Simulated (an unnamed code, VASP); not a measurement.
# La2Bi2Se4OF (LaO0.5F0.5BiSe2, tetragonal ZrCuSiAs-type layered structure) in two plane-wave programs, part 2 of 2

Wanted: the spread between two codes on one cell, functional and k mesh. The cell is invented: As first built, before any earlier steps moved the atoms or strained the cell (in the runner's words): 2x2x1 conventional cells of the LaBiSe2O type (40 atoms: 4 O, 4 F, 16 Se, 8 La, 8 Bi); O/F share their sites, the best of 600 random draws by like-pair counts in two shells; start lattice of LaBiSe2O; atoms moved at random by 0.02 A. It may not be a known or stable phase. Of the first pair: The structure shown is the start of the unnamed-code relaxation below; VASP solves that cell, so the two are compared at the walk's first step.

VASP 6.6.1 and the unnamed code.

So far: The structure; the unnamed code: relaxation, PBE.

## (3) VASP: single point, PBE, start cell, pair 1

Level of this step: PBE; plane waves and PAW (O, F, Se, La, Bi_d); invented cell (VASP).

The same cell, functional, mesh and smearing now go to VASP, with its own data sets.

Lines of VASP's logs that name or quote its potential files are left out.

Contents of INCAR:

```
SYSTEM = La2Bi2Se4OF
PREC = Accurate
ENCUT = 520
EDIFF = 1E-06
NELM = 200
ISMEAR = 1
SIGMA = 0.15
LREAL = Auto
ALGO = Normal
GGA = PE
NBANDS = 208
LASPH = .TRUE.
LORBIT = 11
LWAVE = .FALSE.
LCHARG = .FALSE.
ISIF = 2
ISYM = 0
GGA_COMPAT = .FALSE.
LMAXMIX = 6
KPAR = 4
```

Contents of POSCAR:

```
La2Bi2Se4OF
1.0
    8.3080900000      0.0000000000      0.0000000000
    0.0000000000      8.3080900000      0.0000000000
    0.0000000000      0.0000000000     14.8436700000
O F Se La Bi
4 4 16 8 8
Direct
    0.0016128858      0.0006018230      0.9989712787
    0.2529341882      0.7514964330      0.9988567517
    0.4969252861      0.9984846096      0.0014619026
    0.7530130271      0.7538916887      0.9989578049
    0.2491306666      0.2533313915      0.0003031595
    0.0018415785      0.4968169579      0.9994967552
    0.7499557660      0.2491547395      0.9994428602
    0.4960706974      0.5039305063      0.0002021064
    0.9964985935      0.2525971673      0.1885382793
    0.2517425786      0.9995558546      0.8105205788
    0.9981957345      0.2508639170      0.6077405386
    0.2512129743      0.0015888128      0.3949629707
    0.0007342241      0.7524713863      0.1899597606
    0.2507555888      0.4998742190      0.8110123709
    0.9971726353      0.7463327913      0.6085018058
    0.2500454376      0.4987548281      0.3954884473
    0.5024259487      0.2502380210      0.1898519706
    0.7496428180      0.0009749533      0.8140776506
    0.5026546414      0.2494556511      0.6076933804
    0.7529648812      0.9998447297      0.3928273803
    0.5046647304      0.7494381982      0.1867530065
    0.7505094432      0.5056878296      0.8125214317
    0.5025102039      0.7449967441      0.6060697927
    0.7531574646      0.4992964689      0.3952526565
    0.0014323388      0.2512490837      0.9207695940
    0.2490945572      0.9991827243      0.0819810734
    0.0008545887      0.7462244631      0.9201700119
    0.2508759534      0.4999223648      0.0826817088
    0.4993686876      0.2532350998      0.9186070561
    0.7520741831      0.9981957345      0.0814690707
    0.5012223026      0.7480540052      0.9176302087
    0.7501844588      0.5029916623      0.0828703414
    0.0024915474      0.2510444639      0.3687295662
    0.2540174697      0.0007101512      0.6334215191
    0.0017091774      0.7454782026      0.3673821905
    0.2512972296      0.5021130007      0.6323907767
    0.5026426050      0.2487454999      0.3672609267
    0.7543250013      0.9970281978      0.6327074100
    0.4999103284      0.7500520577      0.3667691346
    0.7518214174      0.4976835831      0.6310231904
```

Contents of KPOINTS:

```
Points of the shifted mesh
18
Reciprocal
 0.0000000000  0.0000000000  0.2500000000 1
 0.0000000000  0.0000000000  0.7500000000 1
 0.0000000000  0.3333333333  0.2500000000 1
 0.0000000000  0.3333333333  0.7500000000 1
 0.0000000000  0.6666666667  0.2500000000 1
 0.0000000000  0.6666666667  0.7500000000 1
 0.3333333333  0.0000000000  0.2500000000 1
 0.3333333333  0.0000000000  0.7500000000 1
 0.3333333333  0.3333333333  0.2500000000 1
 0.3333333333  0.3333333333  0.7500000000 1
 0.3333333333  0.6666666667  0.2500000000 1
 0.3333333333  0.6666666667  0.7500000000 1
 0.6666666667  0.0000000000  0.2500000000 1
 0.6666666667  0.0000000000  0.7500000000 1
 0.6666666667  0.3333333333  0.2500000000 1
 0.6666666667  0.3333333333  0.7500000000 1
 0.6666666667  0.6666666667  0.2500000000 1
 0.6666666667  0.6666666667  0.7500000000 1
```

Potentials, in the order of the species: O, F, Se, La and Bi_d (PBE family, release 64).

On the command line:

```bash
$ mpirun -np 4 vasp_std
```

Numbers of over 12 decimals in the logs are rounded to 6 here.

The program printed:

```text
[banner, memory and clock lines left out]
running    4 mpi-ranks, on    1 nodes
[...]
LDA part: xc-table for (Slater+PW92), standard interpolation
 POSCAR, INCAR and KPOINTS ok, starting setup
[...]
entering main loop
       N       E                     dE             d eps       ncg     rms          rms(c)
DAV:   1     0.501240060854E+04    0.50124E+04   -0.14191E+05  7712   0.219E+03
DAV:   2     0.154688098783E+04   -0.34655E+04   -0.32672E+04  7976   0.585E+02
DAV:   3     0.242829693332E+03   -0.13041E+04   -0.12459E+04  9160   0.315E+02
DAV:   4    -0.153007033749E+03   -0.39584E+03   -0.37529E+03 11616   0.150E+02
[...]
DAV:  20    -0.220437911648E+03    0.73783E-05   -0.13190E-04 12480   0.400E-02    0.200E-02
DAV:  21    -0.220437909134E+03    0.25133E-05   -0.62792E-05 11744   0.192E-02    0.102E-02
DAV:  22    -0.220437909017E+03    0.11697E-06   -0.99664E-06  9120   0.125E-02
   1 F= -.22043791E+03 E0= -.22044520E+03  d E =0.218816E-01
```

From OUTCAR (step 3):

```text
  Total       12.5371652     10.7639328     16.2928481      0.0917561      0.2705567     -0.0875548
  in kB       19.6049733     16.8320838     25.4779168      0.1434835      0.4230826     -0.1369137
  external PRESSURE =      20.6383246 kB  Pullay stress =       0.0000000 kB

 POSITION                                       TOTAL-FORCE (eV/Angst)
 -----------------------------------------------------------------------------------
      0.01340      0.00500     14.82840         0.053097      0.670932     -0.061181
      2.10140      6.24350     14.82670        -0.214679     -0.866640      0.393341
      4.12850      8.29550      0.02170         0.127842      0.853966     -0.270063
      6.25610      6.26340     14.82820        -0.058599     -0.940004      0.420253
      2.06980      2.10470      0.00450         0.143872      0.045975     -0.031645
      0.01530      4.12760     14.83620        -0.047936     -0.009516      0.370986
      6.23070      2.07000     14.83540        -0.055021      0.338001      0.039989
      4.12140      4.18670      0.00300         0.236878     -0.409823      0.222381
      8.27900      2.09860      2.79860         0.064294      0.265124     -1.990682
      2.09150      8.30440     12.03110        -0.002439      0.240726      1.758923
      8.29310      2.08420      9.02110         0.137698     -0.127206     -0.105141
      2.08710      0.01320      5.86270         0.032794     -0.059480     -0.059385
      0.00610      6.25160      2.81970         0.027139     -0.280364     -1.868994
      2.08330      4.15300     12.03840         0.015351     -0.263427      2.091099
[...]
-----------------------------------------------------------------------------------
    total drift:                                0.003425      0.000896      0.053049

  FREE ENERGIE OF THE ION-ELECTRON SYSTEM (eV)
  ---------------------------------------------------
  free  energy   TOTEN  =      -220.4379090174 eV

  energy  without entropy=     -220.4597905785  energy(sigma->0) =     -220.44520287

[... 3 further parts left out ...]
[key lines of the parts left out:]
E-fermi :   6.5418
```

The k-mesh is coarse for a metal.

The run ends at a pressure of 2.06 GPa, with forces up to 3.9 eV/Å.

## (4) Differences

Known differences besides the potentials themselves: the data sets hold 516 valence electrons in the unnamed code (on its default PAW (the set named soft_2) files) and 356 in VASP; the cutoff is 420 eV in the unnamed code and 520 eV in VASP (PREC = Accurate, projectors in real space). Total energies have different zeros and are not compared.

Forces on 10 of the 40 atoms, those with the largest forces and the largest differences (eV/Å; atoms numbered as in POSCAR):

```tsv
atom	unnamed code x, y, z	VASP x, y, z
Se9	0.066, 0.258, -1.966	0.064, 0.265, -1.991
Se17	-0.060, 0.275, -2.232	-0.059, 0.277, -2.247
Se18	0.006, 0.259, 1.220	0.005, 0.266, 1.255
Se21	-0.054, -0.258, -1.380	-0.048, -0.264, -1.404
La25	-0.237, -1.925, -3.365	-0.237, -1.932, -3.359
La27	0.076, 1.897, -1.933	0.075, 1.903, -1.920
La28	-0.005, 1.733, 3.156	-0.006, 1.741, 3.149
La29	0.142, -1.838, -2.972	0.142, -1.847, -2.969
La31	-0.040, 1.966, -1.671	-0.040, 1.971, -1.659
La32	-0.093, 1.325, 2.830	-0.091, 1.335, 2.824
```

The forces differ by 9.1 meV/Å r.m.s., which is 0.9 % of the r.m.s. force of 0.990 eV/Å (both taken over all components).

## (5) the unnamed code: relaxation, PBE

This run makes the geometry at which the two programs are then compared. The cell compared in this pair holds 996.06 Å³, against 1024.57 Å³ for the pair before.

The structure compared here is the end of the unnamed-code relaxation.

This is the run of step 2 again, met here at its other cell.

## (6) VASP: single point, PBE, relaxed cell, pair 2

The same cell, functional, mesh and smearing now go to VASP, with its own data sets.

INCAR, as its differences from that of step 3:

```diff
@@ -2,3 +2,3 @@
 PREC = Accurate
-ENCUT = 520
+ENCUT = 600
 EDIFF = 1E-06
```

Contents of POSCAR:

```
La2Bi2Se4OF
1.0
    8.4447960000     -0.0003060000     -0.0002080000
   -0.0003060000      8.3834430000      0.0244310000
   -0.0003720000      0.0436490000     14.0694300000
O F Se La Bi
4 4 16 8 8
Direct
    0.0010100000      0.0076100000      0.9952500000
    0.2511600000      0.7424000000      0.0054000000
    0.5010000000      0.0077700000      0.9954800000
    0.7507700000      0.7423800000      0.0054300000
    0.2511200000      0.2581100000      0.9978100000
    0.0010000000      0.4921000000      0.0030700000
    0.7508700000      0.2581100000      0.9977900000
    0.5009800000      0.4918800000      0.0028900000
    0.0010000000      0.2546400000      0.1826500000
    0.2512600000      0.9979300000      0.8128600000
    0.0013600000      0.2407700000      0.6092700000
    0.2597700000      0.0007500000      0.3926200000
    0.0009900000      0.7526800000      0.1876000000
    0.2504300000      0.4950100000      0.8178500000
    0.0005400000      0.7573500000      0.6076300000
    0.2424400000      0.5013300000      0.3907800000
    0.5009700000      0.2555300000      0.1832700000
    0.7506900000      0.9979500000      0.8128400000
    0.5005500000      0.2575000000      0.6106400000
    0.7423000000      0.0016000000      0.3925800000
    0.5010200000      0.7516600000      0.1881600000
    0.7515600000      0.4949900000      0.8178300000
    0.5013800000      0.7403900000      0.6087100000
    0.7596300000      0.5005200000      0.3907200000
    0.0010100000      0.2346700000      0.8929300000
    0.2511300000      0.9923100000      0.0881900000
    0.0010000000      0.7578400000      0.9126000000
    0.2508600000      0.5151500000      0.1079000000
    0.5009800000      0.2351700000      0.8928400000
    0.7508300000      0.9923500000      0.0881900000
    0.5010100000      0.7577900000      0.9125800000
    0.7511000000      0.5151400000      0.1078700000
    0.0012100000      0.2498400000      0.3821000000
    0.2525800000      0.0000600000      0.6090900000
    0.0008400000      0.7522000000      0.3913300000
    0.2494100000      0.4981600000      0.6184000000
    0.5008200000      0.2542800000      0.3827300000
    0.7493500000      0.0004300000      0.6090700000
    0.5012000000      0.7474800000      0.3919500000
    0.7525300000      0.4978000000      0.6183800000
```

KPOINTS is that of step 3.

On the command line:

```bash
$ mpirun -np 4 vasp_std
```

The program printed:

```text
[... set-up lines as in an earlier step ...]
 entering main loop
       N       E                     dE             d eps       ncg     rms          rms(c)
DAV:   1     0.515408581760E+04    0.51541E+04   -0.15408E+05  7904   0.245E+03
DAV:   2     0.163401786560E+04   -0.35201E+04   -0.33184E+04  7864   0.634E+02
DAV:   3     0.317302786555E+03   -0.13167E+04   -0.12489E+04  8584   0.331E+02
DAV:   4    -0.140949059657E+03   -0.45825E+03   -0.43393E+03 11536   0.157E+02
[...]
DAV:  20    -0.225873223442E+03   -0.23459E-05   -0.11996E-04 11640   0.224E-02    0.117E-02
DAV:  21    -0.225873222022E+03    0.14202E-05   -0.16225E-05  9520   0.128E-02    0.894E-03
DAV:  22    -0.225873221683E+03    0.33872E-06   -0.44880E-06  7712   0.743E-03
   1 F= -.22587322E+03 E0= -.22587599E+03  d E =0.830262E-02
```

Parts of OUTCAR (step 6):

```text
  Total       -0.3936196     -0.5351872     -0.6226189      0.0162300      0.0420479     -0.0007800
  in kB       -0.6331450     -0.8608592     -1.0014948      0.0261063      0.0676349     -0.0012546
  external PRESSURE =      -0.8318330 kB  Pullay stress =       0.0000000 kB

 POSITION                                       TOTAL-FORCE (eV/Angst)
 -----------------------------------------------------------------------------------
      0.00816      0.10724     14.00279        -0.001264     -0.001108     -0.006163
      2.12077      6.22403      0.09406         0.001600      0.004048      0.007236
      4.23047      0.10844     14.00592        -0.000329     -0.002919     -0.004995
      6.33987      6.22371      0.09438         0.001498      0.006037      0.002575
      2.12021      2.20733     14.04487         0.000539      0.001243      0.000007
      0.00829      4.12563      0.05522        -0.000469     -0.002883      0.000241
      6.34049      2.20717     14.04449        -0.000711      0.001715      0.001773
      4.23052      4.12362      0.05257         0.000065     -0.002419      0.000793
      0.00830      2.14273      2.57600         0.000042     -0.000053     -0.013613
      2.12123      8.40149     11.46081         0.001247      0.000340      0.013194
      0.01118      2.04508      8.57796        -0.006103      0.007603      0.002401
      2.19356      0.02335      5.52390        -0.010742      0.002211     -0.009155
      0.00806      6.31824      2.65781        -0.002292      0.003885     -0.009734
      2.11437      4.18551     11.51872        -0.000000      0.001479      0.011031
[...]
-----------------------------------------------------------------------------------
    total drift:                                0.016949      0.015538     -0.009267

  FREE ENERGIE OF THE ION-ELECTRON SYSTEM (eV)
  ---------------------------------------------------
  free  energy   TOTEN  =      -225.8732216831 eV

  energy  without entropy=     -225.8815242981  energy(sigma->0) =     -225.87598922

[... 1 part as in an earlier step ...]

[... 2 further parts left out ...]
[key lines of the parts left out:]
E-fermi :   6.4700
```

The run ends at a pressure of -0.08 GPa, with forces up to 0.022 eV/Å.

## (7) Side by side

What differs besides the data sets and the points named for the pairs above, as far as they apply: the data sets hold 516 valence electrons in the unnamed code (on its default PAW (the set named soft_2) files) and 356 in VASP; the cutoff is 420 eV in the unnamed code and 600 eV in VASP (PREC = Accurate, projectors in real space); the unnamed code's pressure holds a Pulay correction, VASP's none. Total energies have different zeros and are not compared.

Compared:

```tsv
quantity	unnamed code	VASP	difference
pressure (GPa)	0.01	-0.08	+0.09
```

The largest component of a force difference here is 13 meV/Å.

## (8) What came out

```yaml
r_m_s_force_difference_single_point_pbe_start_cell_pair_1: 0.92 % of the r.m.s. force
difference_in_pressure_single_point_pbe_relaxed_cell_pair_2: 0.089 GPa
```

In words: The r.m.s. force difference is 0.92 % of the r.m.s. force (single point, PBE, start cell, pair 1), within the 3 % picked in this series as the mark of a large difference. The data sets hold unlike numbers of valence electrons (516 in the unnamed code and 356 in VASP), so part of the differences may come from the potentials. How closely two codes agree says nothing of how well the functional describes the real material.

[Lines on the potential files, build, host, timing and source positions are cut from VASP's logs without a mark.]

[Logs are printed without paths, hosts, clocks, repeated set-up lines and the standing remarks that a program may print on its own settings, such as how far it seeks lower states.]

[Hosts, paths, dates, database ids (printed as entryN), source tags and the programs' standing remarks are cut or masked in the printed files.]

[VASP runs that did not converge can be left out without a line of their own.]
